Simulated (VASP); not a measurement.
# DyC3 (P4/mmm) in VASP: relaxation of cell and atoms with PBE

Aim: the relaxation of cell and atoms of DyC3 with PBE.

Program: VASP 6.6.1. These are calculated values, not measurements. Logs are shortened: lines on timing, memory, paths and dates and some standing lists are left out, and cuts for length are marked.

### Step 1. The cell of the first run

Symmetry: P4/mmm, No. 123, tetragonal system. Conventional cell: a = 3.997 Å, b = 3.997 Å, c = 4.153 Å, α = 90.00°, β = 90.00°, γ = 90.00°. Dy (site symmetry 4/mmm) has 12 C at 2.83 to 3.13 Å within 3.7 Å. C (site symmetry 4mm) has 2 C at 1.35 to 1.44 Å within 1.8 Å. Within 1.8 Å of C (site symmetry 4/mmm) lie 2 C at 1.35 Å.

The cell was generated, and may not be a known phase.

### Step 2. Relaxation of cell and atoms, PBE

Input file INCAR:

```
PREC = Accurate ; ENCUT = 600
EDIFF = 1E-7 ; ISMEAR = 0
SIGMA = 0.2 ; LREAL = F
LASPH = T ; NELM = 200
ALGO = Normal ; ISIF = 3
LWAVE = F ; LCHARG = F
GGA = PE ; IBRION = 2
NSW = 36 ; EDIFFG = -0.08
GGA_COMPAT = F ; NELMIN = 4
LMAXMIX = 6
```

Input file KPOINTS:

```
Automatic mesh
0
Gamma
  5 5 5
```

Input file POSCAR:

```
DyC3
1.0
    3.9971767000      0.0000000000      0.0000000000
    0.0000000000      3.9971767000      0.0000000000
    0.0000000000      0.0000000000      4.1534462700
Dy C
1 3
Direct
    0.5000000000      0.5000000000      0.5000000000
    0.0000000000      0.0000000000      0.8261977300
    0.0000000000      0.0000000000      0.1738022700
    0.0000000000      0.0000000000      0.5000000000
```

Potentials or basis: VASP PAW PBE potentials, release 64 (Dy_3, C), 4f in core.

Started as:

```sh
cat potpaw_PBE.64/Dy_3/POTCAR potpaw_PBE.64/C/POTCAR > POTCAR
mpirun -np 1 vasp_std > vasp.out
```

OUTCAR:

```text
PREC = Accurate
   ENCUT = 600
   EDIFF = 1E-7
   ISMEAR = 0
   LREAL = F
   LASPH = T
   NELM = 200
   ISIF = 3
   GGA = PE
   IBRION = 2
   NSW = 36
   EDIFFG = -0.08
   NELMIN = 4

 ion  position               nearest neighbor table
   1  0.500  0.500  0.500-   4 2.83   4 2.83   4 2.83   4 2.83
   2  0.000  0.000  0.826-   4 1.35   3 1.44
   3  0.000  0.000  0.174-   4 1.35   2 1.44
   4  0.000  0.000  0.500-   2 1.35   3 1.35   1 2.83   1 2.83   1 2.83   1 2.83

  LATTYP: Found a simple tetragonal cell.
 ALAT       =     3.9971767000
 C/A-ratio  =     1.0390949867

  Lattice vectors:

 A1 = (   3.9971767000,   0.0000000000,   0.0000000000)
 A2 = (   0.0000000000,   3.9971767000,   0.0000000000)
 A3 = (   0.0000000000,   0.0000000000,   4.1534462700)

Analysis of symmetry for initial positions (statically):
=====================================================================
 Subroutine PRICEL returns:
 Original cell was already a primitive cell.

 Routine SETGRP: Setting up the symmetry group for a
 simple tetragonal supercell.

 Subroutine GETGRP returns: Found 16 space group operations
 (whereof 16 operations were pure point group operations)
 out of a pool of 16 trial point group operations.

The static configuration has the point symmetry D_4h.

Analysis of symmetry for dynamics (positions and initial velocities):
=====================================================================
 Subroutine PRICEL returns:
 Original cell was already a primitive cell.

 Routine SETGRP: Setting up the symmetry group for a
 simple tetragonal supercell.

 Subroutine GETGRP returns: Found 16 space group operations
 (whereof 16 operations were pure point group operations)
 out of a pool of 16 trial point group operations.

The dynamic configuration has the point symmetry D_4h.

 Subroutine INISYM returns: Found 16 space group operations
 (whereof 16 operations are pure point group operations),
 and found     1 'primitive' translations

----------------------------------------------------------------------------------------

                                     Primitive cell

  volume of cell :      66.3614

  direct lattice vectors                    reciprocal lattice vectors
     3.997176700  0.000000000  0.000000000     0.250176581  0.000000000  0.000000000
     0.000000000  3.997176700  0.000000000     0.000000000  0.250176581  0.000000000
     0.000000000  0.000000000  4.153446270     0.000000000  0.000000000  0.240763919

  length of vectors
     3.997176700  3.997176700  4.153446270     0.250176581  0.250176581  0.240763919

  position of ions in fractional coordinates (direct lattice)
     0.500000000  0.500000000  0.500000000
     0.000000000  0.000000000  0.826197730
     0.000000000  0.000000000  0.173802270
[... 64 lines left out ...]
   PREC   = accura    normal or accurate (medium, high low for compatibility)
   ISTART =      0    job   : 0-new  1-cont  2-samecut
   ICHARG =      2    charge: 1-file 2-atom 10-const
   ISPIN  =      1    spin polarized calculation?
   LNONCOLLINEAR =      F non collinear calculations
   LSORBIT =      F    spin-orbit coupling
   LASPH  =      T    aspherical Exc in radial PAW
   ENCUT  =  600.0 eV  44.10 Ry    6.64 a.u.   7.98  7.98  8.30*2*pi/ulx,y,z
   NELM   =    200;   NELMIN=  4; NELMDL= -5     # of ELM steps
   EDIFF  = 0.1E-06   stopping-criterion for ELM
   LREAL  =      F    real-space projection
   EDIFFG = -.8E-01   stopping-criterion for IOM
   NSW    =     36    number of steps for IOM
   IBRION =      2    ionic relax: 0-MD 1-quasi-New 2-CG
   NFREE  =      1    steps in history (QN), initial steepest desc. (CG)
   ISIF   =      3    stress and relaxation
   ISYM   =      2    0-nonsym 1-usesym 2-fastsym
   POTIM  = 0.5000    time-step for ionic-motion
   TEBEG  =    0.0;   TEEND  =   0.0 temperature during run
   PSTRESS=    0.0 pullay stress
   NELECT =      21.0000    total number of electrons
   NUPDOWN=      -1.0000    fix difference up-down
   EMIN   =  10.00;   EMAX   =-10.00  energy-range for DOS
   EFERMI =   0.00;   METHOD = LEGACY
   ISMEAR =     0;   SIGMA  =   0.20  broadening in eV -4-tet -1-fermi 0-gaus
   EFERMI_NEDOS =   21; number of points for ismear=-14 and -15
   IALGO  =     38    algorithm
   IMIX   =      4    mixing-type and parameters
     AMIX     =   0.40;   BMIX     =  1.00
     AMIX_MAG =   1.60;   BMIX_MAG =  1.00
  volume/ion in A,a.u.               =      16.59       111.96
  Fermi-wavevector in a.u.,A,eV,Ry     =   1.115603  2.108183 16.933390  1.244569
  Thomas-Fermi vector in A             =   2.252209
   LORBIT       =      0    0 simple, 1 ext, 2 COOP (PROOUT), +10 PAW based schemes
   GGA     = PE    functional components
   LHFCALC =     F    Hartree Fock is set to
   AEXX    =    0.0000 exact exchange contribution
   IVDW    =     0    specifies the selected vdW correction
   LEPSILON=     F    determine dielectric tensor
   LRPA    =     F    only Hartree local field effects (RPA)
 conjugate gradient relaxation of ions
 non-spin polarized calculation
 Gauss-broadening in eV      SIGMA  =   0.20
  energy-cutoff  :      600.00
  volume of cell :       66.36
 maximum number of plane-waves:      2234
 NGX is ok and might be reduce to    32
   NGX = 15   NGY = 15   NGZ = 17

--------------------------------------- Ionic step        1  -------------------------------------------

 number of electron      21.0000002 magnetization

 Free energy of the ion-electron system (eV)
  ---------------------------------------------------
  ext. energy  EPLUGINS =         0.00000000
  ---------------------------------------------------
  free energy    TOTEN  =       -29.01934937 eV

  energy without entropy =      -28.97066540  energy(sigma->0) =      -28.99500738

 E-fermi :   4.2717     XC(G=0):  -9.5894

 val. band max:        4.2572691908   @ k =   0.0000   0.0000   0.0000
 cond. band min:       4.3065581683   @ k =   0.2000   0.2000   0.0000
 fundamental gap:      0.0492889775
 Fermi energy:         4.2717410620
[... 724 lines left out ...]
  FREE ENERGIE OF THE ION-ELECTRON SYSTEM (eV)
  ---------------------------------------------------
  free  energy   TOTEN  =       -29.6706766827 eV

  energy  without entropy=      -29.6233472236  energy(sigma->0) =      -29.64701195

[... ionic steps 4 to 15 ...]

--------------------------------------- Ionic step       16  -------------------------------------------

 number of electron      20.9999998 magnetization

------------------------ aborting loop because EDIFF is reached ----------------------------------------
[... 71 lines left out ...]
--------------------------------------- Ionic step       18  -------------------------------------------

 number of electron      20.9999998 magnetization

 Free energy of the ion-electron system (eV)
  ---------------------------------------------------
  ext. energy  EPLUGINS =         0.00000000
  ---------------------------------------------------
  free energy    TOTEN  =       -30.29619204 eV

  energy without entropy =      -30.26187514  energy(sigma->0) =      -30.27903359

 E-fermi :   6.3460     XC(G=0): -10.8796

 val. band max:        6.2733555580   @ k =   0.4000   0.2000   0.0000
 cond. band min:       6.3576472654   @ k =   0.4000   0.4000   0.0000
 fundamental gap:      0.0842917073
 Fermi energy:         6.3460213454
[... 335 lines left out ...]
  FREE ENERGIE OF THE ION-ELECTRON SYSTEM (eV)
  ---------------------------------------------------
  free  energy   TOTEN  =       -30.2961920425 eV

  energy  without entropy=      -30.2618751441  energy(sigma->0) =      -30.27903359

 reached required accuracy - stopping structural energy minimisation
```

It took 1.7 min on 1 thread of Intel Xeon 6975P-C (Granite Rapids), shared host; peak memory 0.21 GiB.

What came out:

```
Free energy                           : -30.2962 eV
Relaxed volume                        : 12.38 Å³/atom
Relaxed cell                          : a = 3.520 Å, b = 3.520 Å, c = 3.997 Å, α = 90.00°, β = 90.00°, γ = 90.00°
Space group after relaxing (to 0.1 Å) : P4/mmm (No. 123)
Pressure after relaxing               : 0.0 GPa
Band gap on the k mesh                : zero (an odd number of electrons rules out a gap without spin polarisation)
```

Forces in eV/Å, atoms in the order of the input:
```
Dy   0.000  0.000  0.000
C    0.000  0.000 -0.002
C    0.000  0.000  0.002
C    0.000  0.000  0.000
```

Final structure:
```xyz
4
Lattice="3.5203 0.0000 0.0000 0.0000 3.5203 0.0000 0.0000 0.0000 3.9975" Properties=species:S:1:pos:R:3 pbc="T T T"
Dy    1.7602    1.7602    1.9987
C     0.0000    0.0000    3.3306
C     3.5203    0.0000    0.6669
C     0.0000    0.0000    1.9987
```

Levels at points of the mesh, in eV from the Fermi level:
```tsv
k point	band 7	band 8	band 9	band 10	band 11	band 12	band 13	band 14
(0.00, 0.00, 0.00)	-7.10	-7.10	-1.92	-1.35	-0.17	-0.17	0.98	0.98
```

Caveat: the volume moved by over 15 % at a fixed basis, so the end points are rough; spin-orbit coupling is left out, which moves the levels of the heavy elements; the 4f electrons are frozen in the core, so they carry no moment and show no levels.

The gap in the log of VASP goes by the Fermi energy; the results here count the filled bands.